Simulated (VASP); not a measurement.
# ZrTlSb (P1) in VASP: further runs

The runs below take ZrTlSb through single point, with PBE.

Program: VASP 6.6.1. These are calculated values, not measurements. Logs are shortened: lines on timing, memory, paths and dates and some standing lists are left out, and cuts for length are marked.

## Step 1: Starting point

The typed cell holds 6 atoms: a = 4.659 Å, b = 4.620 Å, c = 7.881 Å, α = 90.63°, β = 89.37°, γ = 60.42°.

The cell was built by a generator and needn't be a form met in nature.

## Step 2: Single point, PBE

INCAR reads:

```
SYSTEM = ZrTlSb
ALGO = Fast
EDIFF = 1E-6
ENCUT = 520
GGA = PE
ISIF = 2
ISMEAR = -1
LASPH = .TRUE.
LCHARG = .TRUE.
LELF = .TRUE.
LREAL = .FALSE.
LVHAR = .TRUE.
LWAVE = .FALSE.
NBANDS = 39
NELM = 100
PREC = Accurate
SIGMA = 0.05
```

KPOINTS reads:

```
k-points
0
G
  4 4 2
  0 0 0
```

POSCAR reads:

```
ZrTlSb
1.0
    2.3537210000      4.0203000000      0.0252830000
   -2.3147520000      3.9978020000     -0.0253080000
    0.0855520000     -0.0000240000      7.8808690000
Tl Zr Sb
2 2 2
Direct
    0.3227935085      0.3211795521      0.2499082555
    0.6553606093      0.6708626580      0.7638938942
    0.9706019390      0.0456848413      0.9968897419
    0.0117376791      0.0201398648      0.5076277674
    0.3495903910      0.3002818818      0.7398522726
    0.6834488674      0.6290262441      0.2440948782
```

Potentials or basis: VASP PAW PBE potentials, release 64 (Tl_d, Zr_sv, Sb).

Started as:

```
> cat potpaw_PBE.64/Tl_d/POTCAR potpaw_PBE.64/Zr_sv/POTCAR potpaw_PBE.64/Sb/POTCAR > POTCAR
> mpirun -np 1 vasp_std > vasp.out
```

OUTCAR:

```text
SYSTEM = ZrTlSb
   EDIFF = 1E-6
   ENCUT = 520
   GGA = PE
   ISIF = 2
   ISMEAR = -1
   LASPH = .TRUE.
   LREAL = .FALSE.
   NELM = 100
   PREC = Accurate

 ion  position               nearest neighbor table
   1  0.323  0.321  0.250-   6 2.59   6 2.68   6 2.78   4 3.19   3 3.22   3 3.28   4 3.44   4 3.49
                             3 3.56   5 3.87
   2  0.655  0.671  0.764-   5 2.54   5 2.72   5 2.82   3 3.14   4 3.28   3 3.30   3 3.32   4 3.33
                             4 3.48   6 3.79
   3  0.971  0.046  0.997-   6 3.02   2 3.14   1 3.22   5 3.26   5 3.27   1 3.28   2 3.30   2 3.32
                             6 3.44   6 3.53   1 3.56   5 3.58   4 3.86
   4  0.012  0.020  0.508-   5 3.09   1 3.19   5 3.23   6 3.24   2 3.28   2 3.33   6 3.40   1 3.44
                             5 3.45   2 3.48   1 3.49   6 3.55   3 3.86
   5  0.350  0.300  0.740-   2 2.54   2 2.72   2 2.82   4 3.09   4 3.23   3 3.26   3 3.27   4 3.45
                             3 3.58   1 3.87
   6  0.683  0.629  0.244-   1 2.59   1 2.68   1 2.78   3 3.02   4 3.24   4 3.40   3 3.44   3 3.53
                             4 3.55   2 3.79

  LATTYP: Found a triclinic cell.
 ALAT       =     4.6688013195
 B/A-ratio  =     2.3879608510
 C/A-ratio  =     0.9978356896
 COS(alpha) =     0.0010790756
 COS(beta)  =     0.5094133969
 COS(gamma) =     0.6093380013

  Lattice vectors:

 A1 = (   4.6684730000,   0.0224980000,   0.0505910000)
 A2 = (   6.8976730000,  -3.9752800000,  -7.8049700000)
 A3 = (   2.3537210000,   4.0203000000,   0.0252830000)

Analysis of symmetry for initial positions (statically):
=====================================================================
 Subroutine PRICEL returns:
 Original cell was already a primitive cell.

 Routine SETGRP: Setting up the symmetry group for a
 triclinic supercell.

 Subroutine GETGRP returns: Found  1 space group operations
 (whereof  1 operations were pure point group operations)
 out of a pool of  2 trial point group operations.

The static configuration has the point symmetry C_1 .

Analysis of symmetry for dynamics (positions and initial velocities):
=====================================================================
 Subroutine PRICEL returns:
 Original cell was already a primitive cell.

 Routine SETGRP: Setting up the symmetry group for a
 triclinic supercell.

 Subroutine GETGRP returns: Found  1 space group operations
 (whereof  1 operations were pure point group operations)
 out of a pool of  2 trial point group operations.

The dynamic configuration has the point symmetry C_1 .

 Subroutine INISYM returns: Found  1 space group operations
 (whereof  1 operations are pure point group operations),
 and found     1 'primitive' translations

----------------------------------------------------------------------------------------

                                     Primitive cell

  volume of cell :     147.4787

  direct lattice vectors                    reciprocal lattice vectors
     2.353721000  4.020300000  0.025283000     0.213631902  0.123679509 -0.002318738
    -2.314752000  3.997802000 -0.025308000    -0.214834143  0.125761923  0.002332548
     0.085552000 -0.000024000  7.880869000    -0.001375264  0.000007080  0.126904489

  length of vectors
     4.658696584  4.619646972  7.881333348     0.246861473  0.248948210  0.126911941

  position of ions in fractional coordinates (direct lattice)
     0.322793508  0.321179552  0.249908256
     0.655360609  0.670862658  0.763893894
     0.970601939  0.045684841  0.996889742
     0.011737679  0.020139865  0.507627767
     0.349590391  0.300281882  0.739852273
     0.683448867  0.629026244  0.244094878

  ion indices of the primitive-cell ions
   primitive index   ion index
                 1           1
                 2           2
                 3           3
                 4           4
                 5           5
                 6           6

----------------------------------------------------------------------------------------

 KPOINTS: k-points

Automatic generation of k-mesh.
 Grid dimensions read from file:
 generate k-points for:    4    4    2

 Generating k-lattice:

  Cartesian coordinates                     Fractional coordinates (reciprocal lattice)
     0.053407975  0.030919877 -0.000579684     0.250000000 -0.000000000  0.000000000
    -0.053708536  0.031440481  0.000583137    -0.000000000  0.250000000  0.000000000
    -0.000687632  0.000003540  0.063452245    -0.000000000  0.000000000  0.500000000

  Length of vectors
     0.061715368  0.062237053  0.063455971

  Shift w.r.t. Gamma in fractional coordinates (k-lattice)
     0.000000000  0.000000000  0.000000000

 Subroutine IBZKPT returns following result:
 ===========================================

 Found     20 irreducible k-points:

 Following reciprocal coordinates:
            Coordinates               Weight
  0.000000  0.000000  0.000000      1.000000
  0.250000  0.000000  0.000000      2.000000
  0.500000  0.000000  0.000000      1.000000
  0.000000  0.250000 -0.000000      2.000000
  0.250000  0.250000 -0.000000      2.000000
  0.500000  0.250000  0.000000      2.000000
[... 12 lines left out ...]
  0.250000  0.500000  0.500000      2.000000
  0.500000  0.500000  0.500000      1.000000
   k-points           NKPTS =     20   k-points in BZ     NKDIM =     20   number of bands    NBANDS=     39
   number of dos      NEDOS =    301   number of ions     NIONS =      6
   total plane-waves  NPLWV =  77760
   dimension x,y,z NGX =    36 NGY =   36 NGZ =   60
   dimension x,y,z NGXF=    72 NGYF=   72 NGZF=  120
   ions per type =               2   2   2
   NGX,Y,Z   is equivalent  to a cutoff of  12.85, 12.96, 12.66 a.u.
   NGXF,Y,Z  is equivalent  to a cutoff of  25.69, 25.91, 25.31 a.u.
 SYSTEM =  ZrTlSb
   PREC   = accura    normal or accurate (medium, high low for compatibility)
   ISTART =      0    job   : 0-new  1-cont  2-samecut
   ICHARG =      2    charge: 1-file 2-atom 10-const
   ISPIN  =      1    spin polarized calculation?
   LNONCOLLINEAR =      F non collinear calculations
   LSORBIT =      F    spin-orbit coupling
   LASPH  =      T    aspherical Exc in radial PAW
   ENCUT  =  520.0 eV  38.22 Ry    6.18 a.u.   8.66  8.59 14.65*2*pi/ulx,y,z
   NELM   =    100;   NELMIN=  2; NELMDL= -5     # of ELM steps
   EDIFF  = 0.1E-05   stopping-criterion for ELM
   LREAL  =      F    real-space projection
   EDIFFG = 0.1E-04   stopping-criterion for IOM
   NSW    =      0    number of steps for IOM
   IBRION =     -1    ionic relax: 0-MD 1-quasi-New 2-CG
   NFREE  =      0    steps in history (QN), initial steepest desc. (CG)
   ISIF   =      2    stress and relaxation
   ISYM   =      2    0-nonsym 1-usesym 2-fastsym
   POTIM  = 0.5000    time-step for ionic-motion
   TEBEG  =    0.0;   TEEND  =   0.0 temperature during run
   PSTRESS=    0.0 pullay stress
   NELECT =      60.0000    total number of electrons
   NUPDOWN=      -1.0000    fix difference up-down
   EMIN   =  10.00;   EMAX   =-10.00  energy-range for DOS
   EFERMI =   0.00;   METHOD = LEGACY
   ISMEAR =    -1;   SIGMA  =   0.05  broadening in eV -4-tet -1-fermi 0-gaus
   EFERMI_NEDOS =   21; number of points for ismear=-14 and -15
   IALGO  =     68    algorithm
   IMIX   =      4    mixing-type and parameters
     AMIX     =   0.40;   BMIX     =  1.00
     AMIX_MAG =   1.60;   BMIX_MAG =  1.00
  volume/ion in A,a.u.               =      24.58       165.87
  Fermi-wavevector in a.u.,A,eV,Ry     =   1.213060  2.292350 20.021159  1.471514
  Thomas-Fermi vector in A             =   2.348524
   LORBIT       =      0    0 simple, 1 ext, 2 COOP (PROOUT), +10 PAW based schemes
   GGA     = PE    functional components
   LHFCALC =     F    Hartree Fock is set to
   AEXX    =    0.0000 exact exchange contribution
   IVDW    =     0    specifies the selected vdW correction
   LEPSILON=     F    determine dielectric tensor
   LRPA    =     F    only Hartree local field effects (RPA)
 non-spin polarized calculation
 RMM-DIIS sequential band-by-band and
  energy-cutoff  :      520.00
  volume of cell :      147.48
 maximum number of plane-waves:      3992
 NGX is ok and might be reduce to    36
   NGX = 17   NGY = 17   NGZ = 29

 number of electron      60.0000002 magnetization

 Free energy of the ion-electron system (eV)
  ---------------------------------------------------
  ext. energy  EPLUGINS =         0.00000000
  ---------------------------------------------------
  free energy    TOTEN  =       -26.07594713 eV

  energy without entropy =      -26.01075529  energy(sigma->0) =      -26.04335121

 E-fermi :   9.2834     XC(G=0): -10.7366

 val. band max:        9.2811461392   @ k =   0.2500   0.2500   0.5000
 cond. band min:       9.2929084912   @ k =   0.2500   0.5000  -0.0000
 fundamental gap:      0.0117623520
 Fermi energy:         9.2833937318

 k-point     1 :       0.0000    0.0000    0.0000
  band No.  band energies     occupation
      1     -40.6575      2.00000
      2     -40.6291      2.00000
      3     -18.6916      2.00000
      4     -18.6814      2.00000
      5     -18.6766      2.00000
      6     -18.6600      2.00000
[... 31 lines left out ...]
     38      11.4345      0.00000
     39      11.6087      0.00000

 k-point     2 :       0.2500    0.0000    0.0000
  band No.  band energies     occupation
      1     -40.6573      2.00000
      2     -40.6289      2.00000
      3     -18.6913      2.00000
      4     -18.6857      2.00000
      5     -18.6812      2.00000
      6     -18.6631      2.00000
[... 745 lines left out ...]
     38      11.0843      0.00000
     39      12.6414      0.00000

 k-point    20 :       0.5000    0.5000    0.5000
  band No.  band energies     occupation
      1     -40.6569      2.00000
      2     -40.6287      2.00000
      3     -18.6991      2.00000
      4     -18.6803      2.00000
      5     -18.6786      2.00000
      6     -18.6682      2.00000
[... 31 lines left out ...]
     38      11.5226      0.00000
     39      12.6309      0.00000

------------------------ aborting loop because EDIFF is reached ----------------------------------------

  FORCE on cell =-STRESS in cart. coord.  units (eV):
  Direction    XX          YY          ZZ          XY          YZ          ZX
  --------------------------------------------------------------------------------------
  -------------------------------------------------------------------------------------
  Total       15.5664111     13.4391910     -2.3114015     -0.2918590      0.2194106      0.6704138
  in kB      169.1102003    146.0005310    -25.1105772     -3.1706950      2.3836303      7.2832336
  external PRESSURE =      96.6667180 kB  Pullay stress =       0.0000000 kB

 VOLUME and BASIS-vectors are now :
 -----------------------------------------------------------------------------
  energy-cutoff  :      520.00
  volume of cell :      147.48
      direct lattice vectors                 reciprocal lattice vectors
     2.353721000  4.020300000  0.025283000     0.213631902  0.123679509 -0.002318738
    -2.314752000  3.997802000 -0.025308000    -0.214834143  0.125761923  0.002332548
     0.085552000 -0.000024000  7.880869000    -0.001375264  0.000007080  0.126904489

 POSITION                                       TOTAL-FORCE (eV/Angst)
 -----------------------------------------------------------------------------------
      0.03770      2.58173      1.96953         1.147455      0.460353      0.103847
      0.05501      5.31670      6.01974         1.755364     -0.459310      0.316967
      2.26406      4.08473      7.87974        -0.064668     -0.238396     -0.199246
      0.02444      0.12769      4.00033         0.253599     -0.177660      0.109167
      0.19106      2.60591      5.83192        -1.754046      0.607242     -0.480683
      0.17349      5.26239      1.92504        -1.337704     -0.192230      0.149948
 -----------------------------------------------------------------------------------
    total drift:                               -0.004321      0.004376      0.001577

  FREE ENERGIE OF THE ION-ELECTRON SYSTEM (eV)
  ---------------------------------------------------
  free  energy   TOTEN  =       -26.0759471309 eV

  energy  without entropy=      -26.0107552943  energy(sigma->0) =      -26.04335121
```

Run time: 1.9 min. Hardware: 1 thread of Intel Xeon 6975P-C (Granite Rapids), shared host; peak memory 0.33 GiB.

Results:

```yaml
Free_energy: -26.0759 eV
Pressure: 9.7 GPa
Largest_force: 1.917 eV/Å
Band_gap_on_the_k_mesh: none (metal or under the smearing width)
```

Forces on the atoms (eV/Å):
```
Tl   1.147  0.460  0.104
Tl   1.755 -0.459  0.317
Zr  -0.065 -0.238 -0.199
Zr   0.254 -0.178  0.109
Sb  -1.754  0.607 -0.481
Sb  -1.338 -0.192  0.150
```

Stress tensor (GPa, compression positive):
```
16.91 -0.32  0.73
-0.32 14.60  0.24
 0.73  0.24 -2.51
```

Levels at points of the mesh, in eV from the Fermi level:
| k point | band 26 | band 27 | band 28 | band 29 | band 30 | band 31 | band 32 | band 33 | band 34 | band 35 |
| --- | --- | --- | --- | --- | --- | --- | --- | --- | --- | --- |
| (0.00, 0.00, 0.00) | -2.02 | -1.95 | -1.67 | -1.22 | -0.79 | -0.72 | -0.16 | 0.00 | 0.77 | 0.87 |
| (0.50, 0.00, 0.00) | -3.32 | -2.44 | -1.37 | -0.44 | 0.38 | 0.45 | 0.48 | 0.96 | 1.00 | 1.33 |
| (0.00, 0.50, 0.00) | -3.38 | -2.66 | -1.34 | -0.39 | 0.38 | 0.52 | 0.65 | 0.96 | 1.08 | 1.32 |
| (0.50, 0.50, 0.00) | -3.31 | -2.63 | -1.39 | -0.63 | 0.35 | 0.52 | 0.61 | 0.96 | 1.06 | 1.34 |
| (0.00, 0.00, 0.50) | -2.73 | -2.49 | -2.28 | -0.85 | -0.63 | -0.50 | -0.45 | 0.07 | 0.33 | 1.16 |
| (0.50, 0.00, 0.50) | -2.80 | -1.96 | -1.78 | -1.15 | -0.82 | 0.58 | 0.64 | 0.77 | 0.87 | 1.35 |
| (0.00, 0.50, 0.50) | -2.84 | -2.08 | -1.73 | -1.27 | -0.76 | 0.66 | 0.67 | 0.80 | 0.91 | 1.32 |
| (0.50, 0.50, 0.50) | -2.80 | -2.03 | -1.99 | -1.11 | -0.97 | 0.56 | 0.74 | 0.80 | 0.88 | 1.33 |

Caveat: the k mesh is coarse (spacing up to 0.40 Å⁻¹), so the values aren't converged; forces of over 1 eV/Å show positions far from the minimum, so gaps and moduli don't describe the material at rest. The run has no spin-orbit coupling, so splittings on Sb, Tl are missing.

(Continued in part 2 of 2.)
